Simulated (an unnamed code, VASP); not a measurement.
**Cross-check of AlN (V_N-V_Al) between VASP and the unnamed code**

Aim: how closely do two programs agree when they are given the same cell, functional and k mesh? Of the first pair: The structure shown is the start of the unnamed-code relaxation below; VASP solves that cell, so the two are compared at the walk's first step.

Calculated with the unnamed code; plane waves, with VASP 6.6.1 beside it; r2SCAN.

## Step 1: The starting structure

The cell holds 52 atoms: 26 Al and 26 N. Cell: a = 9.269 Å, b = 9.269 Å, c = 9.269 Å, α = 60.0°, β = 60.0°, γ = 60.0°. It derives from AlN (AlN (F-43m)). Nearest the centre at fractional (0.375, 0.375, 0.542): Al22 at 2.33 Å, N40 at 2.34 Å, N32 at 2.35 Å, Al16 at 2.36 Å, Al14 at 2.37 Å, N38 at 2.42 Å, N31 at 3.19 Å, N42 at 3.20 Å. The cell carries charge −2.

Structure file:

```
Al N
1.0
     0.00000    6.55419    6.55419
     6.55419    0.00000    6.55419
     6.55419    6.55419    0.00000
Al N
26 26
Direct
  0.99971 0.99502 0.00575
  0.00120 0.00530 0.33202
  0.00186 0.99344 0.66849
  0.99693 0.33764 0.00322
  0.99595 0.32979 0.33672
  0.99412 0.33260 0.67075
  0.00265 0.67108 0.99830
  0.99657 0.66943 0.32928
  0.99809 0.66789 0.66187
  0.33578 0.99340 0.00207
  0.33180 0.99502 0.33437
  0.33924 0.00059 0.66247
  0.32960 0.33556 0.99639
  0.33242 0.32793 0.33851
  0.32784 0.66834 0.00490
  0.33629 0.66152 0.33122
  0.33176 0.67309 0.66542
  0.66493 0.00219 0.99476
  0.66769 0.00531 0.33228
  0.66018 0.00190 0.66997
  0.66603 0.33909 0.99984
  0.66057 0.33674 0.33638
  0.67291 0.33267 0.66260
  0.67252 0.66524 0.00025
  0.66693 0.67196 0.32785
  0.66814 0.66157 0.66505
  0.08064 0.08578 0.08820
  0.08693 0.08649 0.41079
  0.08922 0.08187 0.75020
  0.08014 0.41551 0.08120
  0.08841 0.41353 0.41892
  0.08847 0.41130 0.74889
  0.08737 0.75200 0.07718
  0.07885 0.75343 0.42078
  0.07760 0.74911 0.75217
  0.41587 0.08504 0.08809
  0.41147 0.08159 0.41870
  0.42105 0.07748 0.75208
  0.41129 0.41615 0.08388
  0.41301 0.41514 0.74878
  0.41731 0.74361 0.08670
  0.41947 0.74510 0.41424
  0.42153 0.74522 0.75238
  0.75254 0.07692 0.08651
  0.75398 0.08697 0.41280
  0.74425 0.08220 0.75381
  0.74628 0.41876 0.07975
  0.75024 0.41198 0.41527
  0.74385 0.41984 0.74977
  0.74419 0.75092 0.08820
  0.75208 0.75482 0.41137
  0.74644 0.75322 0.74598
```

## Step 2: unnamed code: relaxation, r2SCAN

The unnamed code runs on its PAW soft_1 files.

The two programs are compared at the cell with which this relaxation starts, whose forces are those of its first step.

input.yaml reads:

```yaml
crystal:
  lattice:
    - [0.0, 6.55418986, 6.55418986]
    - [6.55418986, 0.0, 6.55418986]
    - [6.55418986, 6.55418986, 0.0]
  atoms:
    - { symbol: Al, position: [0.0, 0.0, 0.0] }
    - { symbol: "N", position: [0.08333333, 0.08333333, 0.08333333] }
    - { symbol: Al, position: [0.0, 0.0, 0.33333333] }
    - { symbol: "N", position: [0.08333333, 0.08333333, 0.41666667] }
    - { symbol: Al, position: [0.0, 0.0, 0.66666667] }
    - { symbol: "N", position: [0.08333333, 0.08333333, 0.75] }
    - { symbol: Al, position: [0.0, 0.33333333, 0.0] }
    - { symbol: "N", position: [0.08333333, 0.41666667, 0.08333333] }
    - { symbol: Al, position: [0.0, 0.33333333, 0.33333333] }
    - { symbol: "N", position: [0.08333333, 0.41666667, 0.41666667] }
    - { symbol: Al, position: [0.0, 0.33333333, 0.66666667] }
    - { symbol: "N", position: [0.08333333, 0.41666667, 0.75] }
    - { symbol: Al, position: [0.0, 0.66666667, 0.0] }
    - { symbol: "N", position: [0.08333333, 0.75, 0.08333333] }
    - { symbol: Al, position: [0.0, 0.66666667, 0.33333333] }
    - { symbol: "N", position: [0.08333333, 0.75, 0.41666667] }
    - { symbol: Al, position: [0.0, 0.66666667, 0.66666667] }
    - { symbol: "N", position: [0.08333333, 0.75, 0.75] }
    - { symbol: Al, position: [0.33333333, 0.0, 0.0] }
    - { symbol: "N", position: [0.41666667, 0.08333333, 0.08333333] }
    - { symbol: Al, position: [0.33333333, 0.0, 0.33333333] }
    - { symbol: "N", position: [0.41666667, 0.08333333, 0.41666667] }
    - { symbol: Al, position: [0.33333333, 0.0, 0.66666667] }
    - { symbol: "N", position: [0.41666667, 0.08333333, 0.75] }
    - { symbol: Al, position: [0.33333333, 0.33333333, 0.0] }
    - { symbol: "N", position: [0.41666667, 0.41666667, 0.08333333] }
    - { symbol: Al, position: [0.33333333, 0.33333333, 0.33333333] }
    - { symbol: "N", position: [0.41666667, 0.41666667, 0.75] }
    - { symbol: Al, position: [0.33333333, 0.66666667, 0.0] }
    - { symbol: "N", position: [0.41666667, 0.75, 0.08333333] }
    - { symbol: Al, position: [0.33333333, 0.66666667, 0.33333333] }
    - { symbol: "N", position: [0.41666667, 0.75, 0.41666667] }
    - { symbol: Al, position: [0.33333333, 0.66666667, 0.66666667] }
    - { symbol: "N", position: [0.41666667, 0.75, 0.75] }
    - { symbol: Al, position: [0.66666667, 0.0, 0.0] }
    - { symbol: "N", position: [0.75, 0.08333333, 0.08333333] }
    - { symbol: Al, position: [0.66666667, 0.0, 0.33333333] }
    - { symbol: "N", position: [0.75, 0.08333333, 0.41666667] }
    - { symbol: Al, position: [0.66666667, 0.0, 0.66666667] }
    - { symbol: "N", position: [0.75, 0.08333333, 0.75] }
    - { symbol: Al, position: [0.66666667, 0.33333333, 0.0] }
    - { symbol: "N", position: [0.75, 0.41666667, 0.08333333] }
    - { symbol: Al, position: [0.66666667, 0.33333333, 0.33333333] }
    - { symbol: "N", position: [0.75, 0.41666667, 0.41666667] }
    - { symbol: Al, position: [0.66666667, 0.33333333, 0.66666667] }
    - { symbol: "N", position: [0.75, 0.41666667, 0.75] }
    - { symbol: Al, position: [0.66666667, 0.66666667, 0.0] }
    - { symbol: "N", position: [0.75, 0.75, 0.08333333] }
    - { symbol: Al, position: [0.66666667, 0.66666667, 0.33333333] }
    - { symbol: "N", position: [0.75, 0.75, 0.41666667] }
    - { symbol: Al, position: [0.66666667, 0.66666667, 0.66666667] }
    - { symbol: "N", position: [0.75, 0.75, 0.75] }
  host:
    repeats: [3, 3, 3]
    atoms:
      - { symbol: Al, position: [0.0, 0.0, 0.0] }
      - { symbol: "N", position: [0.25, 0.25, 0.25] }
total_charge: -2
basis:
  ecutwfc: 500
  xc_grid: 2
hamiltonian:
  xc: r2scan
  pseudopotentials: { kind: paw, paw: { folder: soft_1 } }
kpoints:
  mp_grid: { grid: [1, 1, 1], shift: [0.25, 0.25, 0.25] }
magnetization:
  spin_polarized: true
  initial_magnetization: 2
  spin_locking: { lock_magnetization: hard }
scf:
  occupations: { method: fixed }
  max_iter: 80
output:
  forces: true
  charged_corrections:
    epsilon: 4.64
    static_epsilon: 8.51
    defect_position: [0.375, 0.375, 0.541667]
relax:
  f_tol: 0.02
  max_steps: 80
  random_displacement: { amplitude: 0.05, seed: 3562 }
checkpoint:
  write: "../qm2_M2.relax.run"
  compress: false
  write_wavefunctions: true
  write_every: 100000
```

Command:

```sh
> dft run input.yaml --threads 4 --pin off --max-ram 7536MiB --backend cpu --events-out ev --progress --plain --runs-dir out
```

Numbers of over 12 decimals in the logs are rounded to 6 here.

Output:

```text
Warning: This run holds its total moment fixed (magnetization.spin_locking.lock_magnetization: hard) and mixes its density by anderson or broyden (scf.mixing.algorithm, typed or taken by auto). Slabs with a fixed moment have converged under broyden above another state at the same moment, at the default mixing steps and at smaller ones, and under scf.lower_state_search: standard, light or off a state that such a mixer [...]
Engine: dft, aarch64-unknown-linux-gnu
Pseudopotentials: kind: paw
Pseudopotential: Al, paw, valence charge 3, recommended cutoff 500 eV (meta_gga), soft_1/Al.paw
Pseudopotential: N, paw, valence charge 5, recommended cutoff 500 eV (meta_gga), soft_1/N.paw
Functional definition: r2SCAN
  parameter k0 = 0.174
  parameter k1 = 0.065
  parameter a1 = 4.9479
  exchange = r2scan_x(k0 = k0, k1 = k1, a1 = a1)
  correlation = r2scan_c
Crystal: 52 atoms, lattice volume = 563.102 Å³
Basis set: ecut = 500 eV, 14331 PW (Γ), exchange–correlation on 144×144×144 points (8 copies of the dense FFT grid, shifted against one another)
Bands: 158, of which v1, the nominal top of the filled ones, is band 105 counted from 1 (104 counted from 0)
Symmetry: 1 space group operations
k-points: 1
Non-local potential: Al, projectors of the file, l = 0: 2, l = 1: 2, l = 2: 1
Non-local potential: N, projectors of the file, l = 0: 2, l = 1: 2, l = 2: 1
PAW form: soft (Blöchl's): semilocal exchange-correlation on the pseudo side does not see the compensation charge
PAW frozen core: Al, regenerated for the run's functional (the file was generated under x = pbe(κ = 0.804, μ = 0.219515), c = pbe(β = 0.066725))
PAW frozen core: N, regenerated for the run's functional (the file was generated under x = pbe(κ = 0.804, μ = 0.219515), c = pbe(β = 0.066725))
PAW one-centre angular grid: Al, 302 points (default); XC on 160 Gauss nodes
PAW one-centre angular grid: N, 302 points (default); XC on 160 Gauss nodes
Initial density: superposition of atomic densities (chi_scale 0.1, normalization cell, long waves kept (reshape's long-wave potential 0.14 eV rms))
Starting moments: Σ|m| = 2 μB on 52 of 52 sites
Initial wavefunctions: pseudopotential atomic-orbital guess
Functional: x = r2scan, c = r2scan; τ floored in thin density (d = 2e-4 eV/Å³)
SCF iter   1: F=—  HF=-24129.597953 eV  |F-HF|=—  |Δ(HF+E_count)|=         —  Δρ=6.23e-2 (↑6.06e-2 ↓6.23e-2)  dr2=1.09e2  dr2_τ=3.30e0  dr2_m=1.08e-1  M=2.000 μB ∫|m|=2.003 μB  β_m=1.20  ethr=3.10e-3  ⟨swp⟩=5.0  Hψ=1038  notcnv=0  defer=100
preconditioner: auto → Resta (q_TF=auto, 2.315 Å⁻¹)  ε∞=3.3  [insulator: Δε(μ)=0.340 eV  Ē_g=14.915 eV  n_scr=112 (ndim 8)  ℏωp=22.7 eV  f_vac=0.000  ε∞_Penn≈3.3]
spin=Collinear: Resta preconditioning applied to the charge; magnetization (m = ρ↑ − ρ↓) channel mixes plain (no charge-response kernel on spin).
SCF iter   2: F=—  HF=-24110.455761 eV  |F-HF|=—  |Δ(HF+E_count)|=    1.91e1  Δρ=3.24e-2 (↑3.24e-2 ↓3.21e-2)  dr2=2.90e1  dr2_τ=2.45e-1  dr2_m=1.22e-2  M=2.000 μB ∫|m|=2.093 μB  β_m=1.20  ethr=3.10e-3  ⟨swp⟩=3.0  Hψ=557  notcnv=0  defer=101  κ⁻¹=1.0e0(r=1)
SCF iter   3: F=—  HF=-24107.923002 eV  |F-HF|=—  |Δ(HF+E_count)|=    2.53e0  Δρ=2.04e-2 (↑1.71e-2 ↓2.04e-2)  dr2=5.69e0  dr2_τ=6.09e-2  dr2_m=1.32e-1  M=2.000 μB ∫|m|=2.195 μB  β_m=1.20  ethr=3.10e-3  ⟨swp⟩=3.0  Hψ=499  notcnv=0  defer=100  κ⁻¹=7.1e-2(r=2)
SCF iter   4: F=—  HF=-24108.568395 eV  |F-HF|=—  |Δ(HF+E_count)|=   6.45e-1  Δρ=1.40e-2 (↑1.28e-2 ↓1.40e-2)  dr2=3.15e0  dr2_τ=2.62e-2  dr2_m=1.39e-2  M=2.000 μB ∫|m|=2.226 μB  β_m=1.20  ethr=2.71e-3  ⟨swp⟩=2.0  Hψ=501  notcnv=0  defer=100  κ⁻¹=1.1e-2(r=3)
SCF iter   5: F=—  HF=-24108.522029 eV  |F-HF|=—  |Δ(HF+E_count)|=   4.64e-2  Δρ=5.51e-3 (↑4.99e-3 ↓5.51e-3)  dr2=3.65e-1  dr2_τ=1.02e-2  dr2_m=3.07e-2  M=2.000 μB ∫|m|=2.325 μB  β_m=1.20  ethr=1.50e-3  ⟨swp⟩=2.5  Hψ=503  notcnv=0  defer=97  κ⁻¹=2.9e-3(r=4)
SCF iter   6: F=—  HF=-24108.706816 eV  |F-HF|=—  |Δ(HF+E_count)|=   1.85e-1  Δρ=1.43e-2 (↑2.76e-3 ↓1.43e-2)  dr2=2.07e0  dr2_τ=2.63e-2  dr2_m=2.45e-1  M=2.000 μB ∫|m|=2.312 μB  β_m=1.20  ethr=1.74e-4  ⟨swp⟩=3.0  Hψ=406  notcnv=0  defer=102  κ⁻¹=2.4e-3(r=5)
SCF iter   7: F=—  HF=-24108.696230 eV  |F-HF|=—  |Δ(HF+E_count)|=   1.06e-2  Δρ=1.33e-2 (↑2.77e-3 ↓1.33e-2)  dr2=1.75e0  dr2_τ=2.35e-2  dr2_m=2.13e-1  M=2.000 μB ∫|m|=2.293 μB  β_m=1.20  ethr=1.74e-4  ⟨swp⟩=1.0  Hψ=332  notcnv=0  defer=100  κ⁻¹=1.9e-4(r=6)
[...]
atom  40  N     -0.00155244    -0.00328573     0.00015468
  atom  41  Al    -0.00305063    -0.00019666    -0.00167883
  atom  42  N      0.00795680     0.00667973    -0.00407351
  atom  43  Al    -0.00192075    -0.00437481    -0.00076420
  atom  44  N     -0.00133120    -0.00420819    -0.00114218
  atom  45  Al    -0.00061783     0.00439631     0.00148064
  atom  46  N     -0.00003747    -0.00414951    -0.00310788
  atom  47  Al    -0.00414096    -0.00026202     0.00020038
  atom  48  N      0.00082660     0.00092942     0.00262039
  atom  49  Al    -0.00063376     0.00358893     0.00004052
  atom  50  N      0.00053411    -0.00325373    -0.00386781
  atom  51  Al    -0.00447063     0.00384863    -0.00000624
  atom  52  N      0.00782142    -0.00430274    -0.00213909
  max |Σ_I F_I| component: 4.02e-3 eV/Å
--- Charged-cell corrections in eV (Makov–Payne, q = -2.000 e, ε = 8.510) ---
  F (periodic)     = -24111.433086  (uncorrected; the corrections below are reported, never added to it)
  E_corr1          = +1.183667  (monopole, q²α_M/2εL)
  F Makov-Payne    = -24110.249419  (F + E_corr1; no measured alignment; for a localised charge, not one spread in a band: unchecked)
  no potential alignment in this run, which stands beside a crystal: run the host's input off dft write-host-input, and read the two finished runs by dft place-levels (neither reads a slab, a wire or a sheet, whose cell leaves a vacuum)
--- Band table (eV) ---
  k-point 0 ↑: bands = [... 101 lower, 6.1914, 6.6118, 6.7737, 7.4462, 9.8780, 11.1811, 11.3641, 11.5766, ... 49 higher]
  k-point 0 ↓: bands = [... 101 lower, 6.4045, 7.0671, 7.6979, 7.9860, 10.9992, 11.4030, 11.4313, 11.6378, ... 49 higher]
--- Relaxed structure (11 steps of the walk, 10 accepted, 0 SCFs on fresh bases) ---
  F+E_penalty+E_count = -24111.43308572 eV   max|allowed force component| = 1.402e-2 eV/Å
  atoms:
    - { symbol: Al, position: [-0.000394026, -0.000517245, -0.000552743] }
    - { symbol: N, position: [0.082310, 0.082127, 0.084615] }
    - { symbol: Al, position: [-0.000533939, -0.000541651, 0.333774] }
    - { symbol: N, position: [0.082952, 0.082975, 0.416952] }
    - { symbol: Al, position: [-0.00102656, -0.000507736, 0.666849] }
    - { symbol: N, position: [0.082637, 0.082545, 0.749866] }
    - { symbol: Al, position: [-0.000408547, 0.331266, 0.00158109] }
    - { symbol: N, position: [0.082518, 0.415657, 0.084364] }
    - { symbol: Al, position: [0.0006781, 0.331844, 0.333775] }
    - { symbol: N, position: [0.085170, 0.415253, 0.416121] }
    - { symbol: Al, position: [0.00017688, 0.331813, 0.665202] }
    - { symbol: N, position: [0.054883, 0.425646, 0.759199] }
    - { symbol: Al, position: [-0.000440786, 0.665632, -0.000565537] }
    - { symbol: N, position: [0.082831, 0.749418, 0.083112] }
    - { symbol: Al, position: [0.00196354, 0.664915, 0.333457] }
    - { symbol: N, position: [0.089765, 0.746100, 0.415395] }
    - { symbol: Al, position: [0.00319882, 0.667544, 0.664416] }
    - { symbol: N, position: [0.082707, 0.750937, 0.750617] }
    - { symbol: Al, position: [0.332840, 0.000723164, -0.00262722] }
    - { symbol: N, position: [0.415526, 0.082674, 0.084039] }
    - { symbol: Al, position: [0.332061, 0.000786455, 0.333310] }
    - { symbol: N, position: [0.415456, 0.084673, 0.415906] }
    - { symbol: Al, position: [0.333606, 0.000719635, 0.666143] }
    - { symbol: N, position: [0.423113, 0.060790, 0.756854] }
    - { symbol: Al, position: [0.335041, 0.334878, -0.00820277] }
    - { symbol: N, position: [0.416067, 0.415980, 0.082684] }
    - { symbol: Al, position: [0.337568, 0.336593, 0.332621] }
    - { symbol: N, position: [0.423330, 0.424713, 0.754764] }
    - { symbol: Al, position: [0.334054, 0.665884, -0.00221704] }
    - { symbol: N, position: [0.414398, 0.750950, 0.080607] }
    - { symbol: Al, position: [0.353070, 0.650164, 0.331326] }
    - { symbol: N, position: [0.412567, 0.754822, 0.419679] }
    - { symbol: Al, position: [0.334913, 0.661864, 0.668471] }
    - { symbol: N, position: [0.416147, 0.751522, 0.748624] }
    - { symbol: Al, position: [0.665251, -0.000291961, -0.000752206] }
    - { symbol: N, position: [0.749562, 0.082592, 0.083027] }
    - { symbol: Al, position: [0.664887, 0.00181393, 0.333518] }
    - { symbol: N, position: [0.746451, 0.089401, 0.415198] }
    - { symbol: Al, position: [0.663079, 0.0048549, 0.665456] }
    - { symbol: N, position: [0.750424, 0.082887, 0.750497] }
    - { symbol: Al, position: [0.665623, 0.333592, -0.00171666] }
    - { symbol: N, position: [0.750924, 0.414413, 0.080522] }
    - { symbol: Al, position: [0.649508, 0.352504, 0.332154] }
    - { symbol: N, position: [0.754685, 0.412512, 0.419879] }
    - { symbol: Al, position: [0.660660, 0.334770, 0.668564] }
    - { symbol: N, position: [0.751427, 0.416254, 0.748920] }
    - { symbol: Al, position: [0.663566, 0.663962, 0.00454851] }
    - { symbol: N, position: [0.750609, 0.750571, 0.082344] }
    - { symbol: Al, position: [0.661896, 0.661990, 0.333389] }
    - { symbol: N, position: [0.750395, 0.750022, 0.415103] }
    - { symbol: Al, position: [0.665684, 0.666330, 0.666622] }
    - { symbol: N, position: [0.750827, 0.750250, 0.749916] }
```

The job ended after 6.6 min (4 threads of Arm Neoverse N1, shared host; peak memory 1.7 GiB).

In the SCF lines HF is the Harris–Foulkes energy and dr2 the Hartree energy of the density residual, in eV; the loop may stop once dr2 is under the threshold and the program's other checks hold. Hψ counts applications of the Hamiltonian.

[end of part 1 of 2]

[Lines on the potential files, build, host, timing and source positions are cut from VASP's logs without a mark.]

[Logs are printed without paths, hosts, clocks, repeated set-up lines and the standing remarks that a program may print on its own settings, such as how far it seeks lower states.]

[Hosts, paths, dates, database ids (printed as entryN), source tags and the programs' standing remarks are cut or masked in the printed files.]

[VASP runs that did not converge can be left out without a line of their own.]
